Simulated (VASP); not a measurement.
# V in VASP: single point with PBE

Aim: the single point of V with PBE.

Program: VASP 6.6.1. These are calculated values, not measurements. Logs are shortened: lines on timing, memory, paths and dates and some standing lists are left out, and cuts for length are marked.

## (1) Starting point

The cell holds a slab with vacuum, 5 atoms: a = 3.020 Å, b = 3.020 Å, c = 24.040 Å, α = 90.00°, β = 90.00°, γ = 90.00°.

The cell was built by a generator and needn't be a form met in nature.

## (2) Single point, PBE

INCAR

```
SYSTEM = V
ALGO = Normal ; DIPOL = 0.5 0.5 0.497
EDIFF = 1E-6 ; ENCUT = 520
GGA = PE ; IDIPOL = 3
ISIF = 2 ; ISMEAR = -1
LASPH = .TRUE. ; LCHARG = .TRUE.
LDIPOL = .TRUE. ; LELF = .TRUE.
LREAL = .FALSE. ; LVACPOTAV = .TRUE.
LVHAR = .TRUE. ; LWAVE = .FALSE.
NBANDS = 40 ; NELM = 100
PREC = Accurate ; SIGMA = 0.1
```

KPOINTS

```
k-points
0
G
  10 10 1
  0 0 0
```

POSCAR

```
V
1.0
    3.0200000000      0.0000000000      0.0000000000
    0.0000000000      3.0200000000      0.0000000000
    0.0000000000      0.0000000000     24.0400000000
V
5
Direct
    0.0000000000      0.0000000000      0.3743760399
    0.5000000000      0.5000000000      0.4371880200
    0.0000000000      0.0000000000      0.4981493130
    0.5000000000      0.5000000000      0.5616161638
    0.0000000000      0.0000000000      0.6146265568
```

Potentials or basis: VASP PAW PBE potentials, release 64 (V_sv).

Run with:

```bash
$ cat potpaw_PBE.64/V_sv/POTCAR > POTCAR
$ mpirun -np 1 vasp_std > vasp.out
```

OUTCAR:

```text
SYSTEM = V
   EDIFF = 1E-6
   ENCUT = 520
   GGA = PE
   ISIF = 2
   ISMEAR = -1
   LASPH = .TRUE.
   LREAL = .FALSE.
   NELM = 100
   PREC = Accurate

 ion  position               nearest neighbor table
   1  0.000  0.000  0.374-   2 2.62   2 2.62   2 2.62   2 2.62
   2  0.500  0.500  0.437-   3 2.59   3 2.59   3 2.59   3 2.59   1 2.62   1 2.62   1 2.62   1 2.62

   3  0.000  0.000  0.498-   2 2.59   2 2.59   2 2.59   2 2.59   4 2.62   4 2.62   4 2.62   4 2.62
                             5 2.80
   4  0.500  0.500  0.562-   5 2.49   5 2.49   5 2.49   5 2.49   3 2.62   3 2.62   3 2.62   3 2.62

   5  0.000  0.000  0.615-   4 2.49   4 2.49   4 2.49   4 2.49   3 2.80

  LATTYP: Found a simple tetragonal cell.
 ALAT       =     3.0200000000
 C/A-ratio  =     7.9602649007

  Lattice vectors:

 A1 = (   3.0200000000,   0.0000000000,   0.0000000000)
 A2 = (   0.0000000000,   3.0200000000,   0.0000000000)
 A3 = (   0.0000000000,   0.0000000000,  24.0400000000)

Analysis of symmetry for initial positions (statically):
=====================================================================
 Subroutine PRICEL returns:
 Original cell was already a primitive cell.

 Routine SETGRP: Setting up the symmetry group for a
 simple tetragonal supercell.

 Subroutine GETGRP returns: Found  8 space group operations
 (whereof  8 operations were pure point group operations)
 out of a pool of 16 trial point group operations.

The static configuration has the point symmetry C_4v.

Analysis of symmetry for dynamics (positions and initial velocities):
=====================================================================
 Subroutine PRICEL returns:
 Original cell was already a primitive cell.

 Routine SETGRP: Setting up the symmetry group for a
 simple tetragonal supercell.

 Subroutine GETGRP returns: Found  8 space group operations
 (whereof  8 operations were pure point group operations)
 out of a pool of 16 trial point group operations.

The dynamic configuration has the point symmetry C_4v.

 Subroutine INISYM returns: Found  8 space group operations
 (whereof  8 operations are pure point group operations),
 and found     1 'primitive' translations

----------------------------------------------------------------------------------------

                                     Primitive cell

  volume of cell :     219.2544

  direct lattice vectors                    reciprocal lattice vectors
     3.020000000  0.000000000  0.000000000     0.331125828  0.000000000  0.000000000
     0.000000000  3.020000000  0.000000000     0.000000000  0.331125828  0.000000000
     0.000000000  0.000000000 24.040000000     0.000000000  0.000000000  0.041597338

  length of vectors
     3.020000000  3.020000000 24.040000000     0.331125828  0.331125828  0.041597338

  position of ions in fractional coordinates (direct lattice)
     0.000000000  0.000000000  0.374376040
     0.500000000  0.500000000  0.437188020
     0.000000000  0.000000000  0.498149313
     0.500000000  0.500000000  0.561616164
     0.000000000  0.000000000  0.614626557

  ion indices of the primitive-cell ions
   primitive index   ion index
                 1           1
                 2           2
                 3           3
                 4           4
                 5           5

----------------------------------------------------------------------------------------

 KPOINTS: k-points

Automatic generation of k-mesh.
 Grid dimensions read from file:
 generate k-points for:   10   10    1

 Generating k-lattice:

  Cartesian coordinates                     Fractional coordinates (reciprocal lattice)
     0.033112583  0.000000000  0.000000000     0.100000000  0.000000000  0.000000000
     0.000000000  0.033112583  0.000000000     0.000000000  0.100000000  0.000000000
     0.000000000  0.000000000  0.041597338     0.000000000  0.000000000  1.000000000

  Length of vectors
     0.033112583  0.033112583  0.041597338

  Shift w.r.t. Gamma in fractional coordinates (k-lattice)
     0.000000000  0.000000000  0.000000000

 Subroutine IBZKPT returns following result:
 ===========================================

 Found     21 irreducible k-points:

 Following reciprocal coordinates:
            Coordinates               Weight
  0.000000  0.000000  0.000000      1.000000
  0.100000  0.000000  0.000000      4.000000
  0.200000  0.000000  0.000000      4.000000
  0.300000  0.000000  0.000000      4.000000
  0.400000  0.000000  0.000000      4.000000
  0.500000  0.000000  0.000000      2.000000
[... 13 lines left out ...]
  0.500000  0.400000  0.000000      4.000000
  0.500000  0.500000  0.000000      1.000000
   k-points           NKPTS =     21   k-points in BZ     NKDIM =     21   number of bands    NBANDS=     40
   number of dos      NEDOS =    301   number of ions     NIONS =      5
   total plane-waves  NPLWV = 103680
   dimension x,y,z NGX =    24 NGY =   24 NGZ =  180
   dimension x,y,z NGXF=    48 NGYF=   48 NGZF=  360
   ions per type =               5
   NGX,Y,Z   is equivalent  to a cutoff of  13.21, 13.21, 12.45 a.u.
   NGXF,Y,Z  is equivalent  to a cutoff of  26.42, 26.42, 24.90 a.u.
 SYSTEM =  V
   PREC   = accura    normal or accurate (medium, high low for compatibility)
   ISTART =      0    job   : 0-new  1-cont  2-samecut
   ICHARG =      2    charge: 1-file 2-atom 10-const
   ISPIN  =      1    spin polarized calculation?
   LNONCOLLINEAR =      F non collinear calculations
   LSORBIT =      F    spin-orbit coupling
   LASPH  =      T    aspherical Exc in radial PAW
   ENCUT  =  520.0 eV  38.22 Ry    6.18 a.u.   5.62  5.62 44.70*2*pi/ulx,y,z
   NELM   =    100;   NELMIN=  2; NELMDL= -5     # of ELM steps
   EDIFF  = 0.1E-05   stopping-criterion for ELM
   LREAL  =      F    real-space projection
   EDIFFG = 0.1E-04   stopping-criterion for IOM
   NSW    =      0    number of steps for IOM
   IBRION =     -1    ionic relax: 0-MD 1-quasi-New 2-CG
   NFREE  =      0    steps in history (QN), initial steepest desc. (CG)
   ISIF   =      2    stress and relaxation
   ISYM   =      2    0-nonsym 1-usesym 2-fastsym
   POTIM  = 0.5000    time-step for ionic-motion
   TEBEG  =    0.0;   TEEND  =   0.0 temperature during run
   PSTRESS=    0.0 pullay stress
   NELECT =      65.0000    total number of electrons
   NUPDOWN=      -1.0000    fix difference up-down
   EMIN   =  10.00;   EMAX   =-10.00  energy-range for DOS
   EFERMI =   0.00;   METHOD = LEGACY
   ISMEAR =    -1;   SIGMA  =   0.10  broadening in eV -4-tet -1-fermi 0-gaus
   EFERMI_NEDOS =   21; number of points for ismear=-14 and -15
   IALGO  =     38    algorithm
   IMIX   =      4    mixing-type and parameters
     AMIX     =   0.40;   BMIX     =  1.00
     AMIX_MAG =   1.60;   BMIX_MAG =  1.00
  volume/ion in A,a.u.               =      43.85       295.92
  Fermi-wavevector in a.u.,A,eV,Ry     =   1.091599  2.062823 16.212547  1.191589
  Thomas-Fermi vector in A             =   2.227848
   LORBIT       =      0    0 simple, 1 ext, 2 COOP (PROOUT), +10 PAW based schemes
   GGA     = PE    functional components
   LHFCALC =     F    Hartree Fock is set to
   AEXX    =    0.0000 exact exchange contribution
   IVDW    =     0    specifies the selected vdW correction
   LEPSILON=     F    determine dielectric tensor
   LRPA    =     F    only Hartree local field effects (RPA)
 non-spin polarized calculation
  energy-cutoff  :      520.00
  volume of cell :      219.25
 maximum number of plane-waves:      5960
 NGX is ok and might be reduce to    24
   NGX = 11   NGY = 11   NGZ = 89

 dipolmoment           0.000000      0.000000      0.013109 electrons x Angstroem

 number of electron      64.9999981 magnetization

 dipolmoment           0.000000      0.000000     -0.005953 electrons x Angstroem

 Free energy of the ion-electron system (eV)
  ---------------------------------------------------
  ext. energy  EPLUGINS =         0.00000000
  ---------------------------------------------------
  free energy    TOTEN  =       -42.21491645 eV

  energy without entropy =      -41.98890838  energy(sigma->0) =      -42.10191242

 E-fermi :   0.5696     XC(G=0):  -4.9755

 val. band max:        0.5388167380   @ k =   0.4000   0.1000   0.0000
 cond. band min:       0.5718766498   @ k =   0.0000   0.0000   0.0000
 fundamental gap:      0.0330599118
 Fermi energy:         0.5696119506

 k-point     1 :       0.0000    0.0000    0.0000
  band No.  band energies     occupation
      1     -63.6522      2.00000
      2     -63.5065      2.00000
      3     -63.2562      2.00000
      4     -63.0872      2.00000
      5     -62.9453      2.00000
      6     -37.5603      2.00000
[... 32 lines left out ...]
     39       1.4740      0.00024
     40       2.1754      0.00000

 k-point     2 :       0.1000    0.0000    0.0000
  band No.  band energies     occupation
      1     -63.6498      2.00000
      2     -63.5018      2.00000
      3     -63.2509      2.00000
      4     -63.0893      2.00000
      5     -62.9490      2.00000
      6     -37.5644      2.00000
[... 32 lines left out ...]
     39       1.7860      0.00001
     40       1.8219      0.00001

 k-point     3 :       0.2000    0.0000    0.0000
  band No.  band energies     occupation
      1     -63.6434      2.00000
      2     -63.4893      2.00000
      3     -63.2358      2.00000
      4     -63.0959      2.00000
      5     -62.9593      2.00000
      6     -37.5779      2.00000
[... 32 lines left out ...]
     39       1.8392      0.00001
     40       2.1298      0.00000

 k-point     4 :       0.3000    0.0000    0.0000
  band No.  band energies     occupation
      1     -63.6355      2.00000
      2     -63.4735      2.00000
      3     -63.2127      2.00000
      4     -63.1078      2.00000
      5     -62.9731      2.00000
      6     -37.6077      2.00000
[... 32 lines left out ...]
     39       1.9680      0.00000
     40       2.1588      0.00000
[... 643 lines left out ...]
     39       2.3910      0.00000
     40       2.7226      0.00000

 k-point    20 :       0.5000    0.4000    0.0000
  band No.  band energies     occupation
      1     -63.6143      2.00000
      2     -63.4424      2.00000
      3     -63.1523      2.00000
      4     -63.1283      2.00000
      5     -62.9764      2.00000
      6     -37.6149      2.00000
[... 32 lines left out ...]
     39       2.4644      0.00000
     40       2.7771      0.00000

 k-point    21 :       0.5000    0.5000    0.0000
  band No.  band energies     occupation
      1     -63.6130      2.00000
      2     -63.4410      2.00000
      3     -63.1509      2.00000
      4     -63.1269      2.00000
      5     -62.9749      2.00000
      6     -37.6251      2.00000
[... 32 lines left out ...]
     39       2.8359      0.00000
     40       2.8909      0.00000

------------------------ aborting loop because EDIFF is reached ----------------------------------------

  FORCE on cell =-STRESS in cart. coord.  units (eV):
  Direction    XX          YY          ZZ          XY          YZ          ZX
  --------------------------------------------------------------------------------------
  -------------------------------------------------------------------------------------
  Total       -3.8580154     -3.8580154     -1.7542053      0.0000000     -0.0000000      0.0000000
  in kB      -28.1920200    -28.1920200    -12.8186610      0.0000000     -0.0000000      0.0000000
  external PRESSURE =     -23.0675670 kB  Pullay stress =       0.0000000 kB

 VOLUME and BASIS-vectors are now :
 -----------------------------------------------------------------------------
  energy-cutoff  :      520.00
  volume of cell :      219.25
      direct lattice vectors                 reciprocal lattice vectors
     3.020000000  0.000000000  0.000000000     0.331125828  0.000000000  0.000000000
     0.000000000  3.020000000  0.000000000     0.000000000  0.331125828  0.000000000
     0.000000000  0.000000000 24.040000000     0.000000000  0.000000000  0.041597338

 POSITION                                       TOTAL-FORCE (eV/Angst)
 -----------------------------------------------------------------------------------
      0.00000      0.00000      9.00000         0.000000     -0.000000      1.182930
      1.51000      1.51000     10.51000         0.000000      0.000000     -1.195573
      0.00000      0.00000     11.97551         0.000000     -0.000000      0.004091
      1.51000      1.51000     13.50125         0.000000     -0.000000     -0.020323
      0.00000      0.00000     14.77562         0.000000     -0.000000      0.028875
 -----------------------------------------------------------------------------------
    total drift:                                0.000000      0.000000      0.003170

  FREE ENERGIE OF THE ION-ELECTRON SYSTEM (eV)
  ---------------------------------------------------
  free  energy   TOTEN  =       -42.2149164528 eV

  energy  without entropy=      -41.9889083837  energy(sigma->0) =      -42.10191242

 vacuum level on the upper side and lower side of the slab         4.282         4.400
```

Run time: 3.5 min. Hardware: 1 thread of Intel Xeon 6975P-C (Granite Rapids), shared host; peak memory 0.37 GiB.

Results:

```
Free energy                     : -42.2149 eV
Largest force                   : 1.196 eV/Å
Band gap on the k mesh          : none (metal or under the smearing width)
Work function of the upper face : 3.71 eV
Work function of the lower face : 3.83 eV
```

Forces on the atoms (eV/Å):
```
V    0.000  0.000  1.183
V    0.000  0.000 -1.196
V    0.000  0.000  0.004
V    0.000  0.000 -0.020
V    0.000  0.000  0.029
```

Levels at points of the mesh, in eV from the Fermi level:
| k point | band 30 | band 31 | band 32 | band 33 | band 34 | band 35 | band 36 | band 37 |
| --- | --- | --- | --- | --- | --- | --- | --- | --- |
| (0.00, 0.00, 0.00) | 0.10 | 0.17 | 0.24 | 0.24 | 0.40 | 0.40 | 0.63 | 0.63 |
| (0.50, 0.00, 0.00) | -0.43 | -0.40 | -0.28 | -0.27 | 0.47 | 0.62 | 0.85 | 1.45 |
| (0.50, 0.50, 0.00) | -0.96 | -0.96 | -0.22 | -0.22 | 1.52 | 1.56 | 1.71 | 1.71 |
